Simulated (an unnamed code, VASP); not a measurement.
# Cross-check of TeMoS between VASP and the unnamed code, part 2 of 3

One calculation is typed for both programs; each brings its own data sets. How far apart do they land? The cell is taken from a series of runs on this material, whose earlier steps may have relaxed, scaled, displaced or heated it; both programs get it as it stands.

VASP 6.6.1 and the unnamed code.

So far: Set-up; the unnamed code: zone-centre phonons, PBEsol, pair 1.

**3. VASP: zone-centre phonons, PBEsol, pair 1**

Level of this step: PBEsol, no spin polarisation; plane waves and PAW (Mo_sv, S, Te) (VASP).

The same cell, functional and mesh now go to VASP, with its own data sets.

Lines of VASP's logs that name or quote its potential files are left out.

Contents of INCAR:

```
SYSTEM = TeMoS
PREC = Accurate
ENCUT = 500
EDIFF = 1E-08
NELM = 120
ISMEAR = 0
SIGMA = 0.01
LREAL = .FALSE.
ALGO = Normal
GGA = PS
NBANDS = 19
LASPH = .TRUE.
LORBIT = 11
LWAVE = .FALSE.
LCHARG = .FALSE.
ISIF = 2
IBRION = 8
GGA_COMPAT = .FALSE.
EFERMI = MIDGAP
NELMDL = -8
KPAR = 2
```

Contents of POSCAR:

```
TeMoS
1.0
    3.3806095359      0.0000000000      0.0000000000
   -1.6903047680      2.8702879788      0.0000000000
    0.0000000000      0.0000000000     30.4000000000
Mo S Te
1 1 1
Direct
    0.3323652874      0.6647305748      0.3325250748
    0.6672036367      0.3344072734      0.3804569768
    0.6670977426      0.3341954851      0.2705705800
```

Contents of KPOINTS:

```
Automatic mesh
0
Gamma
9 9 1
0 0 0
```

PAW data sets: Mo_sv, S and Te (PBE family, release 64).

Run with:

```
mpirun -np 2 vasp_std
```

Numbers of over 12 decimals in the logs are rounded to 6 here.

Output:

```text
[banner, memory and clock lines left out]
running    2 mpi-ranks, on    1 nodes
 distrk:  each k-point on    1 cores,    2 groups
 distr:  one band on    1 cores,    1 groups

 POSCAR found type information on POSCAR MoS Te
 POSCAR found :  3 types and       3 ions
|                                                                             |
|               ----> ADVICE to this user running VASP <----                  |
|                                                                             |
|     You enforced a specific xc type in the INCAR file but a different       |
|     [... a line on the potential file left out ...]
|     I HOPE YOU KNOW WHAT YOU ARE DOING!                                     |
|                                                                             |

 LDA part: xc-table for (Slater+PW92), standard interpolation
 POSCAR, INCAR and KPOINTS ok, starting setup
 FFT: planning ... GRIDC
 FFT: planning ... GRID_SOFT
 FFT: planning ... GRID
 WAVECAR not read
 entering main loop
       N       E                     dE             d eps       ncg     rms          rms(c)
DAV:   1     0.139082605909E+03    0.13908E+03   -0.12282E+04  1350   0.978E+02
DAV:   2    -0.997757463090E+01   -0.14906E+03   -0.14578E+03  1349   0.203E+02
DAV:   3    -0.223223079369E+02   -0.12345E+02   -0.12284E+02  1306   0.530E+01
DAV:   4    -0.225211253757E+02   -0.19882E+00   -0.19824E+00  1429   0.727E+00
DAV:   5    -0.225226767375E+02   -0.15514E-02   -0.15511E-02  1235   0.639E-01
DAV:   6    -0.225227200024E+02   -0.43265E-04   -0.43265E-04  1446   0.917E-02
DAV:   7    -0.225227203885E+02   -0.38609E-06   -0.38602E-06  1250   0.850E-03
DAV:   8    -0.225227204019E+02   -0.13375E-07   -0.13221E-07  1465   0.111E-03    0.201E+01
DAV:   9    -0.215991430500E+02    0.92358E+00   -0.75087E+00  1059   0.171E+01    0.769E+00
DAV:  10    -0.215286132205E+02    0.70530E-01   -0.45147E+00  1046   0.113E+01    0.497E+00
DAV:  11    -0.213197812467E+02    0.20883E+00   -0.14097E+00   992   0.654E+00    0.167E+00
DAV:  12    -0.213147696049E+02    0.50116E-02   -0.46125E-02  1106   0.130E+00    0.851E-01
DAV:  13    -0.213119886954E+02    0.27809E-02   -0.11359E-02  1114   0.730E-01    0.461E-01
DAV:  14    -0.213114239197E+02    0.56478E-03   -0.12894E-03  1186   0.216E-01    0.130E-01
[...]
DAV:  25    -0.213120316018E+02   -0.59736E-05   -0.17281E-07  1025   0.107E-03    0.110E-03
DAV:  26    -0.213120335389E+02   -0.19371E-05   -0.22872E-08   942   0.413E-04    0.585E-04
DAV:  27    -0.213120351589E+02   -0.16200E-05   -0.29526E-08   882   0.541E-04    0.388E-04
DAV:  28    -0.213120355181E+02   -0.35920E-06   -0.90550E-10   921   0.132E-04    0.298E-04
DAV:  29    -0.213120359550E+02   -0.43685E-06   -0.37538E-09   914   0.150E-04    0.128E-04
DAV:  30    -0.213120360377E+02   -0.82736E-07    0.38023E-10   803   0.631E-05    0.824E-05
DAV:  31    -0.213120360712E+02   -0.33437E-07    0.67099E-10   685   0.537E-05    0.332E-05
DAV:  32    -0.213120360796E+02   -0.84260E-08    0.79627E-10   640   0.291E-05
   1 F= -.21312036E+02 E0= -.21312036E+02  d E =0.000000E+00
 Linear response reoptimize wavefunctions to high precision
DAV:   1    -0.213120360815E+02   -0.19036E-08    0.84853E-10   703   0.128E-05
DAV:   2    -0.213120360815E+02   -0.21828E-10    0.83758E-10   634   0.477E-06
 Linear response DOF=           9
 Linear response progress:
  Degree of freedom:   1/  9
       N       E                     dE             d eps       ncg     rms          rms(c)
RMM:   1    -0.779630287482E+00   -0.77963E+00    0.39164E+00  1673   0.210E+01
RMM:   2    -0.574601660221E+00    0.20503E+00   -0.30697E-01  2336   0.379E+00    0.165E-01
RMM:   3    -0.574304233001E+00    0.29743E-03   -0.70147E-03  3155   0.565E-01    0.892E-02
RMM:   4    -0.573436822649E+00    0.86741E-03   -0.18568E-04  3662   0.166E-01    0.318E-02
RMM:   5    -0.573323635546E+00    0.11319E-03    0.37746E-05  3762   0.512E-02    0.642E-03
[...]
RMM:  17    -0.738045276617E+00   -0.38942E-08   -0.10859E-07  1812   0.371E-05    0.431E-06
RMM:  18    -0.738045261946E+00    0.14671E-07   -0.61594E-08  1815   0.178E-05    0.253E-06
RMM:  19    -0.738045273240E+00   -0.11294E-07   -0.42628E-08  1779   0.172E-05    0.192E-06
RMM:  20    -0.738045276484E+00   -0.32442E-08   -0.29413E-08  1805   0.122E-05    0.872E-07
 first order change of Fermi-energy   0.18976E+01
 force on displaced ion       1 direction 3 :   0.000  -0.121 -24.371
 Linear response progress:
  Degree of freedom:   4/  9
       N       E                     dE             d eps       ncg     rms          rms(c)
RMM:   1    -0.111228380313E+00   -0.11123E+00   -0.12645E-01  3898   0.176E+00
RMM:   2    -0.949400093836E-01    0.16288E-01   -0.14131E-02  2586   0.571E-01    0.131E-01
RMM:   3    -0.953228830500E-01   -0.38287E-03   -0.57153E-04  2635   0.133E-01    0.739E-02
RMM:   4    -0.955566755322E-01   -0.23379E-03   -0.73980E-05  2694   0.497E-02    0.153E-02
RMM:   5    -0.955503961170E-01    0.62794E-05   -0.39306E-06  2878   0.113E-02    0.634E-03
RMM:   6    -0.955305305709E-01    0.19866E-04   -0.41249E-07  2746   0.416E-03    0.207E-03
RMM:   7    -0.955401638435E-01   -0.96333E-05   -0.55480E-08  2614   0.157E-03    0.591E-04
[...]
first order change of Fermi-energy  -0.23685E-02
 force on displaced ion       2 direction 2 :   0.000  -9.038  -0.302
 Linear response progress:
  Degree of freedom:   6/  9
       N       E                     dE             d eps       ncg     rms          rms(c)
RMM:   1    -0.163921371521E+00   -0.16392E+00   -0.89040E-02  2380   0.179E+00
RMM:   2    -0.149179612708E+00    0.14742E-01   -0.15543E-02  1582   0.598E-01    0.311E-01
RMM:   3    -0.149340260228E+00   -0.16065E-03   -0.12498E-03  1506   0.188E-01    0.232E-01
RMM:   4    -0.149532443253E+00   -0.19218E-03   -0.51902E-04  1435   0.130E-01    0.741E-02
RMM:   5    -0.149432279319E+00    0.10016E-03   -0.23383E-04  1432   0.922E-02    0.247E-02
RMM:   6    -0.149448034367E+00   -0.15755E-04   -0.11693E-05  1550   0.209E-02    0.722E-03
RMM:   7    -0.149450964677E+00   -0.29303E-05   -0.11882E-06  1693   0.593E-03    0.291E-03
RMM:   8    -0.149453504496E+00   -0.25398E-05   -0.15009E-07  1672   0.150E-03    0.859E-04
RMM:   9    -0.149454839912E+00   -0.13354E-05    0.25780E-08  1572   0.101E-03    0.532E-04
RMM:  10    -0.149456149251E+00   -0.13093E-05   -0.19452E-10  1584   0.341E-04    0.120E-04
RMM:  11    -0.149457068550E+00   -0.91930E-06   -0.55307E-09  1642   0.242E-04    0.863E-05
RMM:  12    -0.149458619434E+00   -0.15509E-05   -0.30681E-08  1675   0.249E-04    0.945E-05
RMM:  13    -0.149458922616E+00   -0.30318E-06   -0.39527E-08  1667   0.107E-04    0.197E-05
RMM:  14    -0.149459355074E+00   -0.43246E-06    0.89108E-08  1697   0.901E-05    0.110E-05
RMM:  15    -0.149459348883E+00    0.61909E-08    0.81411E-09  1811   0.567E-05    0.134E-05
 first order change of Fermi-energy  -0.81068E+00
 force on displaced ion       2 direction 3 :   0.000  -0.304 -15.013
 Linear response progress:
  Degree of freedom:   7/  9
       N       E                     dE             d eps       ncg     rms          rms(c)
RMM:   1    -0.379286646186E-01   -0.37929E-01   -0.18602E-02  3763   0.878E-01
RMM:   2    -0.347776170767E-01    0.31510E-02   -0.33472E-03  2654   0.267E-01    0.705E-02
RMM:   3    -0.348179050494E-01   -0.40288E-04   -0.21045E-04  2690   0.651E-02    0.399E-02
RMM:   4    -0.348209814235E-01   -0.30764E-05   -0.14058E-05  2759   0.201E-02    0.234E-02
RMM:   5    -0.348293465009E-01   -0.83651E-05   -0.50010E-06  2622   0.143E-02    0.273E-03
RMM:   6    -0.348227406756E-01    0.66058E-05   -0.53539E-07  2838   0.373E-03    0.654E-04
RMM:   7    -0.348213340593E-01    0.14066E-05   -0.62329E-08  2950   0.953E-04    0.576E-04
RMM:   8    -0.348207740718E-01    0.55999E-06   -0.10628E-08  2871   0.246E-04    0.710E-05
RMM:   9    -0.348208417100E-01   -0.67638E-07   -0.12167E-09  2751   0.900E-05    0.251E-05
RMM:  10    -0.348208622323E-01   -0.20522E-07   -0.47860E-09  2801   0.377E-05    0.168E-05
RMM:  11    -0.348208558511E-01    0.63812E-08   -0.82331E-09  2881   0.179E-05    0.174E-06
 first order change of Fermi-energy  -0.32782E-03
 force on displaced ion       3 direction 1 :  -6.703  -0.002   0.003
 Linear response progress:
  Degree of freedom:   8/  9
       N       E                     dE             d eps       ncg     rms          rms(c)
RMM:   1    -0.373183188786E-01   -0.37318E-01   -0.20187E-02  2281   0.871E-01
RMM:   2    -0.341732044132E-01    0.31451E-02   -0.33803E-03  1608   0.265E-01    0.700E-02
RMM:   3    -0.342119143029E-01   -0.38710E-04   -0.20640E-04  1622   0.640E-02    0.396E-02
RMM:   4    -0.342144050439E-01   -0.24907E-05   -0.10267E-05  1675   0.199E-02    0.229E-02
RMM:   5    -0.342218819249E-01   -0.74769E-05   -0.48877E-06  1600   0.144E-02    0.393E-03
RMM:   6    -0.342191074866E-01    0.27744E-05   -0.42232E-07  1566   0.464E-03    0.195E-03
RMM:   7    -0.342141792404E-01    0.49282E-05   -0.59308E-08  1662   0.218E-03    0.468E-04
RMM:   8    -0.342137178850E-01    0.46136E-06   -0.24103E-10  1807   0.455E-04    0.420E-04
RMM:   9    -0.342134579333E-01    0.25995E-06    0.10640E-08  1724   0.152E-04    0.301E-05
RMM:  10    -0.342134235307E-01    0.34403E-07   -0.68578E-09  1816   0.365E-05    0.852E-06
RMM:  11    -0.342134122810E-01    0.11250E-07   -0.35365E-09  1708   0.129E-05    0.389E-06
RMM:  12    -0.342134082925E-01    0.39886E-08   -0.58534E-09  1643   0.683E-06    0.177E-06
 first order change of Fermi-energy   0.24081E-01
 force on displaced ion       3 direction 2 :   0.000  -6.788   0.191
 Linear response progress:
  Degree of freedom:   9/  9
       N       E                     dE             d eps       ncg     rms          rms(c)
RMM:   1    -0.968157547603E-01   -0.96816E-01    0.42112E-03  2371   0.106E+00
RMM:   2    -0.915868234848E-01    0.52289E-02   -0.55522E-03  1630   0.332E-01    0.197E-01
RMM:   3    -0.914953314709E-01    0.91492E-04   -0.81845E-04  1490   0.155E-01    0.184E-01
RMM:   4    -0.914622572459E-01    0.33074E-04   -0.10501E-04  1509   0.622E-02    0.125E-01
RMM:   5    -0.915105256248E-01   -0.48268E-04   -0.89860E-05  1457   0.548E-02    0.994E-02
RMM:   6    -0.914971491783E-01    0.13376E-04   -0.84255E-05  1507   0.581E-02    0.102E-02
RMM:   7    -0.915008001253E-01   -0.36509E-05   -0.65376E-06  1699   0.148E-02    0.924E-03
RMM:   8    -0.915020502550E-01   -0.12501E-05   -0.28997E-07  1626   0.354E-03    0.464E-03
RMM:   9    -0.915031881590E-01   -0.11379E-05   -0.83703E-08  1673   0.229E-03    0.233E-03
RMM:  10    -0.915060369627E-01   -0.28488E-05   -0.37892E-08  1620   0.747E-04    0.699E-04
RMM:  11    -0.915081267324E-01   -0.20898E-05   -0.22202E-08  1714   0.405E-04    0.348E-04
RMM:  12    -0.915114864860E-01   -0.33598E-05   -0.77900E-08  1712   0.622E-04    0.213E-04
RMM:  13    -0.915123724051E-01   -0.88592E-06    0.11120E-08  1756   0.257E-04    0.930E-05
RMM:  14    -0.915127996669E-01   -0.42726E-06   -0.82272E-09  1708   0.162E-04    0.558E-05
RMM:  15    -0.915128843346E-01   -0.84668E-07    0.83055E-08  1737   0.146E-04    0.554E-05
RMM:  16    -0.915128533139E-01    0.31021E-07    0.36107E-08  1744   0.956E-05    0.297E-05
RMM:  17    -0.915128730192E-01   -0.19705E-07    0.32084E-08  1740   0.387E-05    0.734E-06
RMM:  18    -0.915128891053E-01   -0.16086E-07    0.10026E-08  1762   0.341E-05    0.619E-06
RMM:  19    -0.915129053379E-01   -0.16233E-07    0.21388E-08  1693   0.195E-05    0.398E-06
RMM:  20    -0.915129107254E-01   -0.53875E-08    0.18122E-08  1596   0.125E-05    0.136E-06
 first order change of Fermi-energy  -0.10879E+01
 force on displaced ion       3 direction 3 :  -0.000   0.189 -12.952
 Linear response finished
```

From OUTCAR (step 3):

```text
ion  position               nearest neighbor table
   1  0.332  0.665  0.333-   2 2.41   2 2.42   2 2.42   3 2.69   3 2.70   3 2.70
   2  0.667  0.334  0.380-   1 2.41   1 2.42   1 2.42
   3  0.667  0.334  0.271-   1 2.69   1 2.70   1 2.70

  LATTYP: Found a base centered orthorhombic cell.
 ALAT       =     3.3806095359
 B/A-ratio  =     1.6980890270
 C/A-ratio  =     8.9924611752

 Subroutine GETGRP returns: Found  2 space group operations
 (whereof  2 operations were pure point group operations)

The static configuration has the point symmetry C_1h.

 Found     25 irreducible k-points:

   k-points           NKPTS =     25   k-points in BZ     NKDIM =     25   number of bands    NBANDS=     19

   dimension x,y,z NGX =    28 NGY =   24 NGZ =  224
   dimension x,y,z NGXF=    56 NGYF=   48 NGZF=  448

   ENCUT  =  500.0 eV  36.75 Ry    6.06 a.u.   6.16  6.07 55.43*2*pi/ulx,y,z

   NELECT =      26.0000    total number of electrons

 k-points in reciprocal lattice and weights: Automatic mesh
   0.00000000  0.00000000  0.00000000       0.012
   0.11111111  0.00000000  0.00000000       0.049
   0.22222222  0.00000000  0.00000000       0.049
   0.33333333 -0.00000000  0.00000000       0.049
   0.44444444  0.00000000  0.00000000       0.049
   0.00000000  0.11111111  0.00000000       0.025
   0.11111111  0.11111111  0.00000000       0.049
   0.22222222  0.11111111  0.00000000       0.049
   0.33333333  0.11111111  0.00000000       0.049
[...]
0.00000000  0.44444444  0.00000000       0.025
   0.11111111  0.44444444  0.00000000       0.025

 average (electrostatic) potential at core
       1 -83.8498       2 -93.8017       3 -96.6064

  Total       -1.2496820     -0.2703344      0.0445184      0.0000000     -0.0011113      0.0000000
  in kB       -6.7875969     -1.4683102      0.2418001      0.0000000     -0.0060362      0.0000000
  external PRESSURE =      -2.6713690 kB  Pullay stress =       0.0000000 kB

  energy-cutoff  :      500.00
  volume of cell :      294.98
      direct lattice vectors                 reciprocal lattice vectors
     3.380609536  0.000000000  0.000000000     0.295804644  0.174198549  0.000000000
    -1.690304768  2.870287979  0.000000000     0.000000000  0.348397097  0.000000000
     0.000000000  0.000000000 30.400000000     0.000000000  0.000000000  0.032894737

 POSITION                                       TOTAL-FORCE (eV/Angst)
 -----------------------------------------------------------------------------------
     -0.00000      1.90797     10.10876         0.000000     -0.000101      0.027770
      1.69030      0.95985     11.56589         0.000000     -0.000307      0.003603
      1.69030      0.95924      8.22535        -0.000000      0.000408     -0.031373
 -----------------------------------------------------------------------------------
    total drift:                                0.000006      0.000013     -0.000395

 Eigenvectors and eigenvalues of the dynamical matrix
 ----------------------------------------------------

   1 f  =   12.359196 THz    77.655119 2PiTHz  412.258407 cm-1    51.113505 meV
             X         Y         Z           dx          dy          dz
     -0.000000  1.907968 10.108762    -0.000000    0.028412    0.551129
      1.690305  0.959845 11.565892     0.000000   -0.046558   -0.830324
      1.690305  0.959237  8.225346     0.000000   -0.001344   -0.061989

   2 f  =   10.014657 THz    62.923943 2PiTHz  334.052983 cm-1    41.417273 meV
             X         Y         Z           dx          dy          dz
     -0.000000  1.907968 10.108762     0.000000   -0.597602    0.035403
      1.690305  0.959845 11.565892    -0.000000    0.790645   -0.040708
      1.690305  0.959237  8.225346    -0.000000    0.121384   -0.010332

   3 f  =    9.894297 THz    62.167699 2PiTHz  330.038210 cm-1    40.919504 meV
             X         Y         Z           dx          dy          dz
     -0.000000  1.907968 10.108762    -0.597642   -0.000000    0.000000
      1.690305  0.959845 11.565892     0.792592    0.000000   -0.000000
      1.690305  0.959237  8.225346     0.120919    0.000000   -0.000000

   4 f  =    6.981152 THz    43.863871 2PiTHz  232.866162 cm-1    28.871711 meV
             X         Y         Z           dx          dy          dz
     -0.000000  1.907968 10.108762     0.000000   -0.006465    0.564942
      1.690305  0.959845 11.565892     0.000000   -0.019747    0.428452
      1.690305  0.959237  8.225346    -0.000000    0.015732   -0.704692

   5 f  =    4.866890 THz    30.579569 2PiTHz  162.341961 cm-1    20.127829 meV
             X         Y         Z           dx          dy          dz
     -0.000000  1.907968 10.108762    -0.000000    0.516509    0.017725
      1.690305  0.959845 11.565892    -0.000000    0.496607    0.004032
      1.690305  0.959237  8.225346     0.000000   -0.697110   -0.017555

   6 f  =    4.844038 THz    30.435988 2PiTHz  161.579715 cm-1    20.033322 meV
             X         Y         Z           dx          dy          dz
     -0.000000  1.907968 10.108762     0.517167    0.000000    0.000000
      1.690305  0.959845 11.565892     0.496338    0.000000    0.000000
      1.690305  0.959237  8.225346    -0.697271   -0.000000   -0.000000

   7 f/i=    0.000169 THz     0.001060 2PiTHz    0.005626 cm-1     0.000698 meV
             X         Y         Z           dx          dy          dz
     -0.000000  1.907968 10.108762     0.612668   -0.000000   -0.000000
      1.690305  0.959845 11.565892     0.354183   -0.000000   -0.000000
      1.690305  0.959237  8.225346     0.706535   -0.000000   -0.000000

   8 f/i=    0.002816 THz     0.017692 2PiTHz    0.093923 cm-1     0.011645 meV
             X         Y         Z           dx          dy          dz
     -0.000000  1.907968 10.108762     0.000000    0.282678   -0.543659
      1.690305  0.959845 11.565892     0.000000    0.163574   -0.314095
      1.690305  0.959237  8.225346     0.000000    0.326113   -0.626710

   9 f/i=    0.003745 THz     0.023532 2PiTHz    0.124929 cm-1     0.015489 meV
             X         Y         Z           dx          dy          dz
     -0.000000  1.907968 10.108762    -0.000000   -0.543447   -0.282779
      1.690305  0.959845 11.565892    -0.000000   -0.314559   -0.163288
      1.690305  0.959237  8.225346    -0.000000   -0.626662   -0.326169

 ELASTIC MODULI CONTR FROM IONIC RELAXATION (kBar)
 Direction    XX          YY          ZZ          XY          YZ          ZX
 --------------------------------------------------------------------------------
 XX         -84.1767    -52.0636   -182.0983      0.0000      3.8284     -0.0000
 YY         -52.0636    -80.2306   -174.9877      0.0000     -4.8524      0.0000
 ZZ        -182.0983   -174.9877   -475.1165      0.0000      0.3322     -0.0000
 XY           0.0000      0.0000      0.0000    -10.4273      0.0000      5.5002
 YZ           3.8284     -4.8524      0.3322      0.0000   -236.8464      0.0000
 ZX          -0.0000      0.0000     -0.0000      5.5002      0.0000   -189.1309
 --------------------------------------------------------------------------------
```

This run has no spin polarisation, so a moment on Mo, if there is one, isn't seen.

**4. Side by side**

Known differences besides the potentials themselves: fixed occupations in the unnamed code, narrow Gaussian smearing in VASP; the unnamed code cuts the interaction across the vacuum, VASP repeats the sheet without a dipole correction; the data sets hold 36 valence electrons in the unnamed code (on its PAW soft_1 files) and 26 in VASP; the cutoff is 420 eV in the unnamed code and 500 eV in VASP; the unnamed code makes its cores anew for this functional, VASP keeps those of its PBE data sets. Total energies have different zeros and are not compared.

Both answers:

| quantity | unnamed code | VASP | difference |
| --- | --- | --- | --- |
| optical mode 1 (cm⁻¹) | 161.5 | 161.6 | -0.07 % |
| optical mode 2 (cm⁻¹) | 162.3 | 162.3 | -0.05 % |
| optical mode 3 (cm⁻¹) | 231.9 | 232.9 | -0.41 % |
| optical mode 4 (cm⁻¹) | 330.2 | 330.0 | +0.06 % |
| optical mode 5 (cm⁻¹) | 334.3 | 334.1 | +0.07 % |
| optical mode 6 (cm⁻¹) | 412.0 | 412.3 | -0.07 % |

Modes are paired by rising frequency, not by their patterns, so a pair may set unlike modes beside each other; they are those without the splitting of longitudinal modes. Where the cell holds vacuum, a pressure given here is an average over it and none of the material.

(Continued in part 3 of 3.)

[Lines on the potential files, build, host, timing and source positions are cut from VASP's logs without a mark.]

[Logs are printed without paths, hosts, clocks, repeated set-up lines and the standing remarks that a program may print on its own settings, such as how far it seeks lower states.]

[Hosts, paths, dates, database ids (printed as entryN), source tags and the programs' standing remarks are cut or masked in the printed files.]

[VASP runs that did not converge can be left out without a line of their own.]
